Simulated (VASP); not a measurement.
Calculation: LDA (Ceperley-Alder, Perdew-Zunger), VASP's LDA PAW potentials (set 64) (plane waves; VASP).

A VASP calculation is set up with these files.

### INCAR
```
LMAXMIX = 4
LORBIT = 11   ! lm-projected
ISPIN = 2   ! spin-polarised
SIGMA = 0.05   ! width (eV)
ENCUT = 400
NELM = 100
LCHARG = .False.
SYSTEM = MnAs
MAGMOM = 2*1.8 2*-0.1
LASPH = .True.   ! aspherical one-centre terms
PREC = Accurate
ALGO = Normal   ! blocked Davidson
LWAVE = .False.
ISMEAR = 0
EDIFF = 1E-7   ! SCF stop (eV)
ICHARG = 11   ! fixed density
LREAL = .False.   ! projection in real space or not
```

KPOINTS:
```
k-points along high-symmetry lines
10
Line-mode
Reciprocal
  0.000000   0.000000   0.000000 ! GAMMA
  0.000000   0.500000   0.000000 ! M

  0.000000   0.500000   0.000000 ! M
 -0.333333   0.666667   0.000000 ! K

 -0.333333   0.666667   0.000000 ! K
  0.000000   0.000000   0.000000 ! GAMMA

  0.000000   0.000000   0.000000 ! GAMMA
  0.000000   0.000000   0.500000 ! A

  0.000000   0.000000   0.500000 ! A
  0.000000   0.500000   0.500000 ! L

  0.000000   0.500000   0.500000 ! L
 -0.333333   0.666667   0.500000 ! H

 -0.333333   0.666667   0.500000 ! H
  0.000000   0.000000   0.500000 ! A

  0.000000   0.500000   0.500000 ! L
  0.000000   0.500000   0.000000 ! M

 -0.333333   0.666667   0.500000 ! H
 -0.333333   0.666667   0.000000 ! K
```

POSCAR:
```
MnAs
3.4797550
  0.5000001010  -0.8660254623   0.0000000000
  0.5000001010   0.8660254623   0.0000000000
  0.0000000000   0.0000000000   1.5083920838
Mn As
2 2
direct
  0.0000000000   0.0000000000   0.5000000000
  0.0000000000   0.0000000000   0.0000000000
  0.3333330000   0.6666670000   0.2500000000
  0.6666670000   0.3333330000   0.7500000000
```

POTCAR, in this order: Mn_pv As (LDA.64 set). Program: vasp_std. Read from the step before: CHGCAR.

The resulting files:

### OSZICAR
```
       N       E                     dE             d eps       ncg     rms          rms(c)
DAV:   1     0.297349743752E+03    0.29735E+03   -0.17786E+04  9520   0.141E+03
DAV:   2    -0.166522824716E+02   -0.31400E+03   -0.30488E+03  9056   0.412E+02
DAV:   3    -0.311364010172E+02   -0.14484E+02   -0.14167E+02 10376   0.990E+01
DAV:   4    -0.313683297096E+02   -0.23193E+00   -0.23178E+00  9104   0.122E+01
DAV:   5    -0.313719512043E+02   -0.36215E-02   -0.36214E-02 10160   0.165E+00
DAV:   6    -0.313720648045E+02   -0.11360E-03   -0.11360E-03  9232   0.282E-01
DAV:   7    -0.313720694214E+02   -0.46169E-05   -0.46164E-05 10208   0.546E-02
DAV:   8    -0.313720696320E+02   -0.21062E-06   -0.21093E-06  8840   0.113E-02
DAV:   9    -0.313720696426E+02   -0.10610E-07   -0.98290E-08  6216   0.245E-03
   1 F= -.31372070E+02 E0= -.31370087E+02  d E =-.396450E-02  mag=     3.6042
```

File OUTCAR:
```



 magnetization (x)

# of ion       s       p       d       tot
------------------------------------------
    1        0.023   0.010   1.804   1.838
    2        0.023   0.010   1.804   1.838
    3       -0.003  -0.064   0.005  -0.063
    4       -0.003  -0.064   0.005  -0.063
--------------------------------------------------
tot          0.040  -0.108   3.618   3.550
```
(Selected blocks of OUTCAR.)

### OUTCAR
```
 val. band max:        8.9361756804   @ k =   0.0000   0.0000   0.4444

 cond. band min:       8.9402100374   @ k =  -0.3333   0.6667   0.2778



 spin component 1

 k-point     1 :       0.0000    0.0000    0.0000
  band No.  band energies     occupation
      1     -39.5659      1.00000
      2     -39.5097      1.00000
      3     -39.5097      1.00000
      4     -39.4838      1.00000
      5     -39.4837      1.00000
      6     -39.3164      1.00000
      7      -5.5439      1.00000
      8      -2.0547      1.00000
      9       1.6291      1.00000
     10       4.5251      1.00000
     11       4.5251      1.00000
     12       5.6123      1.00000
     13       6.4880      1.00000
     14       6.4880      1.00000
     15       6.8991      1.00000
     16       6.8991      1.00000
     17       8.1606      1.00000
     18       8.1607      1.00000
     19       9.9832      0.00000
     20       9.9832      0.00000
     21       9.9968      0.00000
     22      11.2511      0.00000
     23      13.3530      0.00000
     24      13.3769      0.00000

 k-point     2 :       0.0000    0.0556    0.0000
  band No.  band energies     occupation
      1     -39.5659      1.00000
      2     -39.5105      1.00000
      3     -39.5099      1.00000
      4     -39.4841      1.00000
      5     -39.4839      1.00000
      6     -39.3160      1.00000
      7      -5.4974      1.00000
      8      -2.0500      1.00000
      9       1.6828      1.00000
     10       4.5068      1.00000
     11       4.5380      1.00000
     12       5.6014      1.00000
     13       6.4229      1.00000
     14       6.4539      1.00000
     15       6.8300      1.00000
     16       6.9206      1.00000
     17       8.1386      1.00000
     18       8.1590      1.00000
     19       9.7725      0.00000
     20       9.9441      0.00000
     21       9.9839      0.00000
     22      11.3457      0.00000
     23      12.6976      0.00000
...
```

The density is held fixed in this step, so its total energy and stress have no physical meaning. The moments and occupations are summed over the band path, not over a mesh of the whole zone. The compound is a metal here: the band edges printed in OUTCAR are only the nearest levels on the path and don't show a gap.

The compound is MnAs in the NiAs type structure. It was relaxed first, which changed the volume by -19 %. The run is ferromagnetic with a low moment of about 1.8 μB per Mn, in this strongly contracted LDA cell. Real ferromagnetic MnAs has a much larger cell and a high moment on Mn, so these bands don't stand for it.
